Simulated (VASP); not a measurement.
Level of theory: PW91 GGA, VASP's PBE PAW potentials (set 64) (plane waves; VASP).

VASP input:

### KPOINTS
```
Automatic mesh
0
Gamma
10 10 10
0 0 0
```

POSCAR:
```
HgS
1
    0.0000000000     3.0021660721     3.0021660721
    3.0021660721    -0.0000000000     3.0021660721
    3.0021660721     3.0021660721     0.0000000000
Hg S
1 1
Direct
  0.0000000000   0.0000000000   0.0000000000
  0.2500000000   0.2500000000   0.2500000000
```

**INCAR**
```
! general
SYSTEM   =  HgS
PREC     =  Accurate
ENCUT    =  520
LREAL    =  .FALSE.
LASPH    =  .TRUE.

! electronic loop
EDIFF    =  1E-6
NELM     =  100
ALGO     =  Normal
LMAXMIX  =  6

! smearing
ISMEAR   =  1
SIGMA    =  0.1

! functional
GGA      =  91

! ions
IBRION   =  2
NSW      =  60
ISIF     =  3
EDIFFG   =  -0.01

! output
LWAVE    =  .FALSE.
LCHARG   =  .FALSE.
```

POTCAR, in this order: Hg S (PBE.64 set). Program: vasp_std.

Unless said otherwise, spin-orbit coupling is left out, though it shifts the bands of the heavy elements here.

Q: What does the run give for the energy per atom (σ→0), band gap (on the k-mesh)?

A: 
- energy per atom (σ→0) = -2.307 eV/atom
- band gap (on the k-mesh) = none (metal, semimetal or under 0.01 eV)

**OSZICAR**
```
...
DAV:   8    -0.461432510068E+01    0.21000E-02   -0.21233E-02  1337   0.213E+00    0.304E-01
DAV:   9    -0.461369070456E+01    0.63440E-03   -0.34986E-03  1418   0.974E-01    0.832E-02
DAV:  10    -0.461375074342E+01   -0.60039E-04   -0.30946E-04  1282   0.182E-01    0.769E-02
DAV:  11    -0.461375427998E+01   -0.35366E-05   -0.13695E-05  1447   0.301E-02    0.769E-02
DAV:  12    -0.461375907534E+01   -0.47954E-05   -0.52408E-06  1277   0.209E-02    0.453E-02
DAV:  13    -0.461377262670E+01   -0.13551E-04   -0.13547E-05  1237   0.305E-02    0.254E-02
DAV:  14    -0.461377242407E+01    0.20263E-06   -0.20293E-07   991   0.558E-03
   1 F= -.46137724E+01 E0= -.46138352E+01  d E =-.461377E+01
```

The compound is HgS in the zinc blende structure, metacinnabar; cinnabar is the stable form. It was relaxed first, which changed the volume by +8 %. The start is the result of an earlier pass.
